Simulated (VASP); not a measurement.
# YSb (F-43m) in VASP: notebook, part 2 of 2

VASP 6.6.1. The steps go on from the part before.

### 4 Single point, HSE06 (strain -0.5%)

The input, POSCAR:

```
YSb
1.0
    0.0000000000      3.4509183712      3.4509183712
    3.4509183712      0.0000000000      3.4509183712
    3.4509183712      3.4509183712      0.0000000000
Y Sb
1 1
Direct
    0.0000000000      0.0000000000      0.0000000000
    0.2500000000      0.2500000000      0.2500000000
```

The input, INCAR.step1:

```
SYSTEM = YSb
ALGO = Normal ; EDIFF = 1E-5
ENCUT = 520 ; GGA = PE
ISIF = 2 ; ISMEAR = 0
LASPH = .TRUE. ; LREAL = .FALSE.
LWAVE = .TRUE. ; NBANDS = 15
NELM = 60 ; PREC = Accurate
SIGMA = 0.01
```

The input, INCAR.step2:

```
SYSTEM = YSb
ALGO = Normal ; EDIFF = 1E-6
ENCUT = 520 ; GGA = PE
HFSCREEN = 0.2079 ; ISIF = 2
ISMEAR = 0 ; ISTART = 1
LASPH = .TRUE. ; LCHARG = .TRUE.
LELF = .TRUE. ; LHFCALC = .TRUE.
LREAL = .FALSE. ; LVHAR = .TRUE.
LWAVE = .FALSE. ; NBANDS = 15
NELM = 60 ; PREC = Accurate
PRECFOCK = Normal ; SIGMA = 0.01
```

The input, KPOINTS:

```
k-points
0
G
  4 4 4
  0 0 0
```

Potentials or basis: VASP PAW PBE potentials, release 64 (Y_sv, Sb).

Command:

```console
$ cat potpaw_PBE.64/Y_sv/POTCAR potpaw_PBE.64/Sb/POTCAR > POTCAR
$ cp INCAR.step1 INCAR
$ mpirun -np 1 vasp_std > vasp.out
$ cp INCAR.step2 INCAR
$ mpirun -np 1 vasp_std > vasp.out
```

OUTCAR:

```text
SYSTEM = YSb
   EDIFF = 1E-6
   ENCUT = 520
   GGA = PE
   HFSCREEN = 0.2079
   ISIF = 2
   ISMEAR = 0
   ISTART = 1
   LASPH = .TRUE.
   LHFCALC = .TRUE.
   LREAL = .FALSE.
   NELM = 60
   PREC = Accurate
   PRECFOCK = Normal

 ion  position               nearest neighbor table
   1  0.000  0.000  0.000-   2 2.99   2 2.99   2 2.99   2 2.99
   2  0.250  0.250  0.250-   1 2.99   1 2.99   1 2.99   1 2.99

  LATTYP: Found a face centered cubic cell.
 ALAT       =     6.9018367424

  Lattice vectors:

 A1 = (   0.0000000000,   3.4509183712,   3.4509183712)
 A2 = (   3.4509183712,   0.0000000000,   3.4509183712)
 A3 = (   3.4509183712,   3.4509183712,   0.0000000000)

Analysis of symmetry for initial positions (statically):
=====================================================================
 Subroutine PRICEL returns:
 Original cell was already a primitive cell.

 Routine SETGRP: Setting up the symmetry group for a
 face centered cubic supercell.

 Subroutine GETGRP returns: Found 24 space group operations
 (whereof 24 operations were pure point group operations)
 out of a pool of 48 trial point group operations.

The static configuration has the point symmetry T_d .

Analysis of symmetry for dynamics (positions and initial velocities):
=====================================================================
 Subroutine PRICEL returns:
 Original cell was already a primitive cell.

 Routine SETGRP: Setting up the symmetry group for a
 face centered cubic supercell.

 Subroutine GETGRP returns: Found 24 space group operations
 (whereof 24 operations were pure point group operations)
 out of a pool of 48 trial point group operations.

The dynamic configuration has the point symmetry T_d .

 Subroutine INISYM returns: Found 24 space group operations
 (whereof 24 operations are pure point group operations),
 and found     1 'primitive' translations

----------------------------------------------------------------------------------------
[... 112 lines left out ...]
   IVDW    =     0    specifies the selected vdW correction
   LEPSILON=     F    determine dielectric tensor
   LRPA    =     F    only Hartree local field effects (RPA)
 non-spin polarized calculation
 Gauss-broadening in eV      SIGMA  =   0.01
  energy-cutoff  :      520.00
  volume of cell :       82.19
 maximum number of plane-waves:      2229
  NGX = 28; NGY = 28; NGZ = 28

 number of electron      16.0000000 magnetization

 Free energy of the ion-electron system (eV)
  ---------------------------------------------------
  ext. energy  EPLUGINS =         0.00000000
  ---------------------------------------------------
  free energy    TOTEN  =       -14.08493499 eV

  energy without entropy =      -14.08493499  energy(sigma->0) =      -14.08493499

 E-fermi :   1.4260     XC(G=0):  -6.7740

 val. band max:        1.2804899682   @ k =   0.5000   0.5000   0.0000
 cond. band min:       3.4025489675   @ k =   0.5000   0.5000   0.0000
 fundamental gap:      2.1220589993
 Fermi energy:         1.4259846765

 k-point     1 :       0.0000    0.0000    0.0000
  band No.  band energies     occupation
      1     -44.0679      2.00000
      2     -22.6660      2.00000
      3     -22.6660      2.00000
      4     -22.6660      2.00000
      5      -7.4029      2.00000
      6       0.7657      2.00000
      7       0.7657      2.00000
      8       0.7657      2.00000
      9       4.9057      0.00000
     10       5.0525      0.00000
     11       5.0525      0.00000
     12       8.5019      0.00000
     13       8.5019      0.00000
     14       8.5019      0.00000
[... 113 lines left out ...]
      2     -22.7094      2.00000
      3     -22.6919      2.00000
      4     -22.6864      2.00000
      5      -6.5316      2.00000
      6       0.0701      2.00000
      7       0.1235      2.00000
      8       1.1885      2.00000
      9       3.5343      0.00000
     10       4.8524      0.00000
     11       5.5442      0.00000
     12       6.0407      0.00000
     13       6.9412      0.00000
     14      10.0158      0.00000
     15      10.0182      0.00000

------------------------ aborting loop because EDIFF is reached ----------------------------------------

  FORCE on cell =-STRESS in cart. coord.  units (eV):
  Direction    XX          YY          ZZ          XY          YZ          ZX
  --------------------------------------------------------------------------------------
  -------------------------------------------------------------------------------------
  Total        0.1425256      0.1425256      0.1425256      0.0000000      0.0000000      0.0000000
  in kB        2.7782370      2.7782370      2.7782370      0.0000000      0.0000000      0.0000000
  external PRESSURE =       2.7782370 kB  Pullay stress =       0.0000000 kB

 VOLUME and BASIS-vectors are now :
 -----------------------------------------------------------------------------
  energy-cutoff  :      520.00
  volume of cell :       82.19
      direct lattice vectors                 reciprocal lattice vectors
     0.000000000  3.450918371  3.450918371    -0.144888968  0.144888968  0.144888968
     3.450918371  0.000000000  3.450918371     0.144888968 -0.144888968  0.144888968
     3.450918371  3.450918371  0.000000000     0.144888968  0.144888968 -0.144888968

 POSITION                                       TOTAL-FORCE (eV/Angst)
 -----------------------------------------------------------------------------------
      0.00000      0.00000      0.00000        -0.000000     -0.000000     -0.000000
      1.72546      1.72546      1.72546         0.000000      0.000000      0.000000
 -----------------------------------------------------------------------------------
    total drift:                               -0.000000     -0.000000      0.000001

  FREE ENERGIE OF THE ION-ELECTRON SYSTEM (eV)
  ---------------------------------------------------
  free  energy   TOTEN  =       -14.0849349856 eV

  energy  without entropy=      -14.0849349856  energy(sigma->0) =      -14.08493499
```

OSZICAR.step1:

```text
N       E                     dE             d eps       ncg     rms          rms(c)
DAV:   1     0.610149267146E+02    0.61015E+02   -0.69994E+03   240   0.923E+02
DAV:   2    -0.903593228099E+01   -0.70051E+02   -0.64831E+02   332   0.192E+02
DAV:   3    -0.127674764581E+02   -0.37315E+01   -0.36857E+01   350   0.363E+01
DAV:   4    -0.129356013905E+02   -0.16812E+00   -0.16801E+00   336   0.697E+00
DAV:   5    -0.129375857149E+02   -0.19843E-02   -0.19842E-02   334   0.724E-01    0.223E+01
DAV:   6    -0.118824635815E+02    0.10551E+01   -0.15000E+00   296   0.603E+00    0.167E+01
DAV:   7    -0.118493234505E+02    0.33140E-01   -0.92423E-01   348   0.473E+00    0.468E+00
DAV:   8    -0.118287986728E+02    0.20525E-01   -0.27300E-01   268   0.291E+00    0.695E-01
DAV:   9    -0.118232268752E+02    0.55718E-02   -0.19671E-02   284   0.889E-01    0.237E-01
DAV:  10    -0.118233588353E+02   -0.13196E-03   -0.26593E-03   317   0.297E-01    0.217E-01
DAV:  11    -0.118234565341E+02   -0.97699E-04   -0.35712E-04   276   0.149E-01    0.108E-01
DAV:  12    -0.118234461516E+02    0.10382E-04   -0.31652E-05   370   0.338E-02    0.296E-02
DAV:  13    -0.118234519469E+02   -0.57954E-05   -0.33185E-05   276   0.346E-02
   1 F= -.11823452E+02 E0= -.11823452E+02  d E =-.426458-124
```

Wall time 23 min (1 thread of Intel Xeon 8259CL, shared host); peak memory 0.34 GiB.

Results:

- Free energy: -14.0849 eV
- Pressure: 0.3 GPa
- Band gap on the k mesh: 2.12 eV

Caveat: the cell differs from its parent crystal (strain -0.5%); the structure was generated, so it needn't be the stable form of YSb; the PAW data sets were made with another functional, which shifts forces and pressure a little; spin-orbit coupling is left out, which moves the levels of the heavy elements.

### 5 Single point, HSE06

This run uses another cell than the first one, of 41.72 Å³/atom.

The input, POSCAR:

```
YSb
1.0
    0.0000000000      3.4682596695      3.4682596695
    3.4682596695      0.0000000000      3.4682596695
    3.4682596695      3.4682596695      0.0000000000
Y Sb
1 1
Direct
    0.0000000000      0.0000000000      0.0000000000
    0.2500000000      0.2500000000      0.2500000000
```

The input, INCAR.step1:

```
SYSTEM = YSb
PREC = Accurate
ENCUT = 520
EDIFF = 1E-5
ISMEAR = 0
SIGMA = 0.01
LREAL = .False.
LASPH = .True.
NELM = 100
ALGO = Normal
ISIF = 2
LWAVE = .True.
LCHARG = .False.
NBANDS = 15
GGA = PE
```

The input, INCAR.step2:

```
SYSTEM = YSb
PREC = Accurate
ENCUT = 520
EDIFF = 1E-7
ISMEAR = 0
SIGMA = 0.01
LREAL = .False.
LASPH = .True.
NELM = 100
ALGO = Normal
ISIF = 2
LWAVE = .False.
LCHARG = .False.
GGA = PE
LHFCALC = .True.
HFSCREEN = 0.2079
PRECFOCK = Normal
NBANDS = 15
ISTART = 1
```

The input, KPOINTS:

```
Automatic mesh
0
Gamma
  4 4 4
  0 0 0
```

Command:

```console
$ cat potpaw_PBE.64/Y_sv/POTCAR potpaw_PBE.64/Sb/POTCAR > POTCAR
$ cp INCAR.step1 INCAR
$ mpirun -np 1 vasp_std > vasp.out
$ cp INCAR.step2 INCAR
$ mpirun -np 1 vasp_std > vasp.out
```

Wall time 33 min (1 thread of Intel Xeon 8259CL, shared host); peak memory 0.34 GiB.

The run converged. Its results:

```yaml
Free_energy: -14.0847 eV
Pressure: -0.3 GPa
Band_gap_on_the_k_mesh: 2.14 eV
```

Levels at points of the mesh, in eV from the valence-band top:
```tsv
k point	band 6	band 7	band 8	band 9	band 10	band 11
(0.00, 0.00, 0.00)	-0.49	-0.49	-0.49	3.57	3.75	3.75
(0.50, 0.00, 0.00)	-1.82	-0.24	-0.24	3.65	3.98	3.98
(0.50, 0.50, 0.00)	-1.96	0.00	0.00	2.14	3.49	4.47
```

Caveat: the structure was generated, so it needn't be the stable form of YSb; the PAW data sets were made with another functional, which shifts forces and pressure a little; spin-orbit coupling is left out, which moves the levels of the heavy elements.

### 6 Summary

```csv
level,cell,k mesh,grid for exact exchange (PRECFOCK),share of exact exchange,screening parameter,gap on the mesh (eV),pressure (GPa)
r2SCAN,"a = 4.880 Å, angles 60.0°, 2 atoms",6 × 6 × 6,-,-,-,1.73,0.7
r2SCAN,"a = 4.905 Å, angles 60.0°, 2 atoms",6 × 6 × 6,-,-,-,1.74,0.0
HSE06,"a = 4.880 Å, angles 60.0°, 2 atoms",4 × 4 × 4,Normal,0.25,0.2079 1/Å,2.12,0.3
HSE06,"a = 4.905 Å, angles 60.0°, 2 atoms",4 × 4 × 4,Normal,0.25,0.2079 1/Å,2.14,-0.3
```

Alike in all rows: task single point; potentials or basis VASP PAW PBE potentials, release 64 (Y_sv, Sb); no spin polarisation; cutoff (eV) 520; smearing gaussian 0.01 eV.

Caveats: the structure was generated, so it needn't be the stable form of YSb; the PAW data sets were made with another functional, which shifts forces and pressure a little; spin-orbit coupling is left out, which moves the levels of the heavy elements.

Total energies depend on the potentials used, so only differences within one code and one set of settings carry meaning.
